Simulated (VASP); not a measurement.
Method: revPBE GGA, VASP's PBE PAW potentials (set 64) (plane waves; VASP).

A VASP calculation is set up with these files.

POSCAR:
```
FeO
1
    4.5069898065     2.4502996592     2.4502996592
    2.4502996592     4.5069898065     2.4502996592
    2.4502996592     2.4502996592     4.5069898065
Fe O
2 2
Direct
  0.0000000000   0.0000000000   0.0000000000
  0.5000000000   0.5000000000   0.5000000000
  0.2500000000   0.2500000000   0.2500000000
  0.7500000000   0.7500000000   0.7500000000
```

### KPOINTS
```
Regular mesh
0
Gamma
  11 11 11
0 0 0
```

**INCAR**
```
# general
SYSTEM  = FeO
PREC    = Accurate
ENCUT   = 520   # plane-wave cut-off (eV)
LREAL   = .FALSE.   # projection in real space or not
LASPH   = .TRUE.

# electronic loop
EDIFF   = 1E-6   # SCF stop (eV)
NELM    = 100   # most electronic steps
ALGO    = Normal   # blocked Davidson
LMAXMIX = 4   # l cut-off of mixed one-centre charges

# smearing
ISMEAR  = 1   # Methfessel-Paxton
SIGMA   = 0.1   # width (eV)

# functional
GGA     = RE   # revPBE

# spin
ISPIN   = 2
MAGMOM  = 4.0 -4.0 2*0.0

# ions
IBRION  = 2
NSW     = 60   # most ionic steps
ISIF    = 3   # ions, shape and volume
EDIFFG  = -0.02   # ionic stop

# output
LWAVE   = .FALSE.
LCHARG  = .FALSE.
LORBIT  = 10
```

POTCAR, in this order: Fe O (PBE.64 set). Program: vasp_std.

Q: Estimate the energy per atom (σ→0), cell moment, volume per atom, band gap (on the k-mesh).

A: 
| Property | Result |
|---|---|
| energy per atom (σ→0) | -7.135 eV/atom |
| cell moment | 0.00 μB |
| band gap (on the k-mesh) | none (metal, semimetal or under 0.01 eV) |
| volume per atom | 9.99 Å^3/atom |

**OSZICAR**
```
...
   2 F= -.28542157E+02 E0= -.28541642E+02  d E =-.519263E-03  mag=    -0.0000
       N       E                     dE             d eps       ncg     rms          rms(c)
DAV:   1    -0.285423184853E+02   -0.16179E-03   -0.53807E-03 12024   0.984E-01    0.101E-01
DAV:   2    -0.285421870358E+02    0.13145E-03   -0.45556E-04 12222   0.222E-01    0.630E-02
DAV:   3    -0.285421840821E+02    0.29536E-05   -0.33831E-05 15634   0.106E-01    0.307E-02
DAV:   4    -0.285421813692E+02    0.27129E-05   -0.39240E-06  5828   0.173E-02    0.156E-02
DAV:   5    -0.285421806297E+02    0.73951E-06   -0.21807E-06  5372   0.227E-02
   3 F= -.28542181E+02 E0= -.28541672E+02  d E =-.542546E-03  mag=    -0.0000
```

The compound is FeO with AFM-II order in a distorted rock salt structure: the cell is rhombohedral, strongly stretched along one body diagonal of the cube, and the results are for this distorted cell, not for cubic rock salt. This run relaxes it. Symmetry was kept, so distortions that lower it aren't found. The start is the result of an earlier pass.
